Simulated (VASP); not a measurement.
OSZICAR of a VASP run on NiSi$_{63}$:

### OSZICAR
```
...
RMM:   3    -0.339853451911E+03    0.26670E-02   -0.25544E-02   681   0.471E-01    0.264E-01
RMM:   4    -0.339853045523E+03    0.40639E-03   -0.53142E-03   698   0.192E-01    0.120E-01
RMM:   5    -0.339853091465E+03   -0.45942E-04   -0.13102E-03   738   0.943E-02    0.745E-02
RMM:   6    -0.339853120200E+03   -0.28735E-04   -0.37613E-04   658   0.476E-02    0.471E-02
RMM:   7    -0.339853125897E+03   -0.56965E-05   -0.13147E-04   598   0.275E-02    0.125E-02
RMM:   8    -0.339853127451E+03   -0.15541E-05   -0.31788E-05   474   0.128E-02
   3 F= -.33985313E+03 E0= -.33984065E+03  d E =-.974872E-01  mag=     2.0000
       N       E                     dE             d eps       ncg     rms          rms(c)
DAV:   1    -0.339877285527E+03   -0.24160E-01   -0.12647E+00   704   0.202E+00    0.415E-01
RMM:   2    -0.339883530132E+03   -0.62446E-02   -0.53927E-02   664   0.674E-01    0.666E-01
RMM:   3    -0.339881516943E+03    0.20132E-02   -0.16132E-02   693   0.362E-01    0.190E-01
RMM:   4    -0.339881449405E+03    0.67537E-04   -0.33941E-03   690   0.143E-01    0.109E-01
RMM:   5    -0.339881465062E+03   -0.15657E-04   -0.78052E-04   736   0.776E-02    0.617E-02
RMM:   6    -0.339881493309E+03   -0.28247E-04   -0.25987E-04   639   0.364E-02    0.386E-02
RMM:   7    -0.339881495886E+03   -0.25770E-05   -0.61564E-05   527   0.208E-02
   4 F= -.33988150E+03 E0= -.33987183E+03  d E =-.283684E-01  mag=     2.0000
       N       E                     dE             d eps       ncg     rms          rms(c)
DAV:   1    -0.339883609094E+03   -0.21158E-02   -0.21278E-01   768   0.818E-01    0.167E-01
RMM:   2    -0.339884883921E+03   -0.12748E-02   -0.10414E-02   664   0.296E-01    0.312E-01
RMM:   3    -0.339884334790E+03    0.54913E-03   -0.28043E-03   689   0.154E-01    0.699E-02
RMM:   4    -0.339884352188E+03   -0.17398E-04   -0.62516E-04   680   0.569E-02    0.442E-02
RMM:   5    -0.339884354594E+03   -0.24056E-05   -0.10711E-04   632   0.278E-02    0.272E-02
RMM:   6    -0.339884357006E+03   -0.24125E-05   -0.27079E-05   447   0.136E-02
   5 F= -.33988436E+03 E0= -.33987577E+03  d E =-.312296E-01  mag=     2.0000
       N       E                     dE             d eps       ncg     rms          rms(c)
DAV:   1    -0.339891980685E+03   -0.76261E-02   -0.37568E-01   704   0.109E+00    0.259E-01
RMM:   2    -0.339893196990E+03   -0.12163E-02   -0.13877E-02   664   0.319E-01    0.133E-01
RMM:   3    -0.339893582860E+03   -0.38587E-03   -0.37525E-03   672   0.172E-01    0.191E-01
RMM:   4    -0.339893408813E+03    0.17405E-03   -0.19633E-03   784   0.124E-01    0.871E-02
RMM:   5    -0.339893370892E+03    0.37921E-04   -0.28927E-04   613   0.468E-02    0.381E-02
RMM:   6    -0.339893376737E+03   -0.58450E-05   -0.10456E-04   585   0.225E-02    0.164E-02
RMM:   7    -0.339893379060E+03   -0.23223E-05   -0.27268E-05   460   0.121E-02
   6 F= -.33989338E+03 E0= -.33988797E+03  d E =-.902205E-02  mag=     2.0000
       N       E                     dE             d eps       ncg     rms          rms(c)
DAV:   1    -0.339894115528E+03   -0.73879E-03   -0.86230E-02   768   0.521E-01    0.120E-01
RMM:   2    -0.339894396994E+03   -0.28147E-03   -0.31724E-03   664   0.153E-01    0.587E-02
RMM:   3    -0.339894453638E+03   -0.56644E-04   -0.72393E-04   678   0.748E-02    0.604E-02
RMM:   4    -0.339894463325E+03   -0.96865E-05   -0.37003E-04   694   0.536E-02    0.508E-02
RMM:   5    -0.339894445080E+03    0.18244E-04   -0.80872E-05   509   0.269E-02    0.183E-02
RMM:   6    -0.339894446504E+03   -0.14239E-05   -0.24533E-05   454   0.119E-02
   7 F= -.33989445E+03 E0= -.33989023E+03  d E =-.100895E-01  mag=     2.0000
       N       E                     dE             d eps       ncg     rms          rms(c)
DAV:   1    -0.339898459198E+03   -0.40141E-02   -0.12860E-01   704   0.673E-01    0.162E-01
RMM:   2    -0.339898923562E+03   -0.46436E-03   -0.48996E-03   664   0.177E-01    0.996E-02
RMM:   3    -0.339899194637E+03   -0.27107E-03   -0.20863E-03   692   0.124E-01    0.176E-01
RMM:   4    -0.339898951492E+03    0.24315E-03   -0.96677E-04   719   0.821E-02    0.392E-02
RMM:   5    -0.339898959235E+03   -0.77434E-05   -0.13087E-04   605   0.268E-02    0.234E-02
RMM:   6    -0.339898959687E+03   -0.45232E-06   -0.32986E-05   469   0.141E-02
   8 F= -.33989896E+03 E0= -.33989615E+03  d E =-.451318E-02  mag=     2.0000
       N       E                     dE             d eps       ncg     rms          rms(c)
DAV:   1    -0.339900244180E+03   -0.12849E-02   -0.41781E-01   692   0.121E+00    0.281E-01
RMM:   2    -0.339901714111E+03   -0.14699E-02   -0.15700E-02   664   0.317E-01    0.166E-01
RMM:   3    -0.339902580355E+03   -0.86624E-03   -0.63344E-03   691   0.218E-01    0.308E-01
RMM:   4    -0.339901847249E+03    0.73311E-03   -0.28724E-03   754   0.145E-01    0.674E-02
RMM:   5    -0.339901869750E+03   -0.22501E-04   -0.41779E-04   654   0.447E-02    0.417E-02
RMM:   6    -0.339901873602E+03   -0.38519E-05   -0.10399E-04   620   0.237E-02    0.180E-02
RMM:   7    -0.339901877228E+03   -0.36260E-05   -0.27960E-05   463   0.139E-02
   9 F= -.33990188E+03 E0= -.33990067E+03  d E =-.743072E-02  mag=     2.0000
       N       E                     dE             d eps       ncg     rms          rms(c)
DAV:   1    -0.339904461057E+03   -0.25875E-02   -0.78262E-02   768   0.514E-01    0.966E-02
RMM:   2    -0.339904624846E+03   -0.16379E-03   -0.18806E-03   664   0.114E-01    0.532E-02
RMM:   3    -0.339904690764E+03   -0.65918E-04   -0.59337E-04   692   0.665E-02    0.779E-02
RMM:   4    -0.339904659152E+03    0.31612E-04   -0.28074E-04   656   0.475E-02    0.320E-02
RMM:   5    -0.339904656609E+03    0.25432E-05   -0.48176E-05   498   0.200E-02
  10 F= -.33990466E+03 E0= -.33990383E+03  d E =-.277938E-02  mag=     1.9999
       N       E                     dE             d eps       ncg     rms          rms(c)
DAV:   1    -0.339906923003E+03   -0.22639E-02   -0.70276E-01   680   0.154E+00    0.282E-01
RMM:   2    -0.339908362441E+03   -0.14394E-02   -0.16504E-02   664   0.341E-01    0.162E-01
RMM:   3    -0.339909111000E+03   -0.74856E-03   -0.59664E-03   691   0.208E-01    0.271E-01
RMM:   4    -0.339908641608E+03    0.46939E-03   -0.29211E-03   753   0.147E-01    0.873E-02
RMM:   5    -0.339908637987E+03    0.36212E-05   -0.42437E-04   664   0.521E-02    0.455E-02
RMM:   6    -0.339908642857E+03   -0.48694E-05   -0.13252E-04   617   0.275E-02    0.189E-02
RMM:   7    -0.339908647576E+03   -0.47191E-05   -0.37223E-05   487   0.155E-02
  11 F= -.33990865E+03 E0= -.33990838E+03  d E =-.677035E-02  mag=     1.9993
       N       E                     dE             d eps       ncg     rms          rms(c)
DAV:   1    -0.339911326746E+03   -0.26839E-02   -0.38691E-02   704   0.373E-01    0.101E-01
RMM:   2    -0.339911515343E+03   -0.18860E-03   -0.20553E-03   664   0.113E-01    0.586E-02
RMM:   3    -0.339911625677E+03   -0.11033E-03   -0.76162E-04   675   0.806E-02    0.107E-01
RMM:   4    -0.339911529920E+03    0.95757E-04   -0.29698E-04   664   0.534E-02    0.203E-02
RMM:   5    -0.339911534393E+03   -0.44730E-05   -0.61371E-05   530   0.175E-02
  12 F= -.33991153E+03 E0= -.33991129E+03  d E =-.288682E-02  mag=     1.9991
       N       E                     dE             d eps       ncg     rms          rms(c)
DAV:   1    -0.339912675021E+03   -0.11451E-02   -0.86240E-02   692   0.557E-01    0.153E-01
RMM:   2    -0.339913097230E+03   -0.42221E-03   -0.46015E-03   664   0.170E-01    0.828E-02
RMM:   3    -0.339913344952E+03   -0.24772E-03   -0.16831E-03   680   0.118E-01    0.158E-01
RMM:   4    -0.339913144312E+03    0.20064E-03   -0.76238E-04   732   0.797E-02    0.337E-02
RMM:   5    -0.339913151775E+03   -0.74624E-05   -0.11941E-04   575   0.238E-02    0.223E-02
RMM:   6    -0.339913152314E+03   -0.53899E-06   -0.22642E-05   429   0.120E-02
  13 F= -.33991315E+03 E0= -.33991293E+03  d E =-.450474E-02  mag=     1.9989
       N       E                     dE             d eps       ncg     rms          rms(c)
DAV:   1    -0.339914387718E+03   -0.12359E-02   -0.31996E-02   704   0.337E-01    0.905E-02
RMM:   2    -0.339914524354E+03   -0.13664E-03   -0.15554E-03   664   0.975E-02    0.456E-02
RMM:   3    -0.339914596065E+03   -0.71711E-04   -0.52057E-04   675   0.654E-02    0.833E-02
RMM:   4    -0.339914543918E+03    0.52147E-04   -0.20894E-04   639   0.450E-02    0.202E-02
RMM:   5    -0.339914545649E+03   -0.17304E-05   -0.37754E-05   483   0.156E-02
  14 F= -.33991455E+03 E0= -.33991434E+03  d E =-.139333E-02  mag=     1.9988
       N       E                     dE             d eps       ncg     rms          rms(c)
DAV:   1    -0.339914935788E+03   -0.39187E-03   -0.36264E-02   752   0.358E-01    0.962E-02
RMM:   2    -0.339915086286E+03   -0.15050E-03   -0.17341E-03   664   0.102E-01    0.461E-02
RMM:   3    -0.339915140465E+03   -0.54179E-04   -0.48289E-04   680   0.613E-02    0.684E-02
RMM:   4    -0.339915112266E+03    0.28199E-04   -0.19830E-04   655   0.431E-02    0.266E-02
RMM:   5    -0.339915110899E+03    0.13664E-05   -0.33317E-05   475   0.171E-02
  15 F= -.33991511E+03 E0= -.33991491E+03  d E =-.195859E-02  mag=     1.9987
       N       E                     dE             d eps       ncg     rms          rms(c)
DAV:   1    -0.339915793807E+03   -0.68154E-03   -0.29882E-02   720   0.331E-01    0.794E-02
RMM:   2    -0.339915919803E+03   -0.12600E-03   -0.14066E-03   664   0.105E-01    0.775E-02
RMM:   3    -0.339915936431E+03   -0.16628E-04   -0.53832E-04   683   0.692E-02    0.648E-02
RMM:   4    -0.339915904146E+03    0.32285E-04   -0.13076E-04   635   0.353E-02    0.167E-02
RMM:   5    -0.339915906538E+03   -0.23919E-05   -0.37233E-05   482   0.152E-02
  16 F= -.33991591E+03 E0= -.33991572E+03  d E =-.795639E-03  mag=     1.9986
```

Task: Which electronic solver shows in the log?

Result: Both blocked Davidson (DAV) and RMM-DIIS (RMM) show: each ionic step here opens with one Davidson iteration and goes on with RMM-DIIS. The INCAR had ALGO = Fast.

Task: How was spin treated?

Result: Collinear spin (ISPIN = 2): the summary line carries one mag value, 2.00 μB in the cell.

Task: Can the final energy be trusted as converged?

Result: The calculation finished and met its thresholds. It stopped with EDIFF = 1E-5, NELM = 100, NSW = 60 and EDIFFG = -0.03 after 16 ionic steps (PBE GGA, plane waves, VASP's PBE PAW potentials (set 64)). The supercell is sampled at Γ alone, which is coarse: total energies, pressure and levels can be off, energies of defects by several tenths of an eV. The run started from 3 μB on Ni and ended at 2 μB in the cell; it doesn't show whether a nonmagnetic state lies lower.

The cell is a supercell with a defect, built from Si (diamond): Ni_Si.
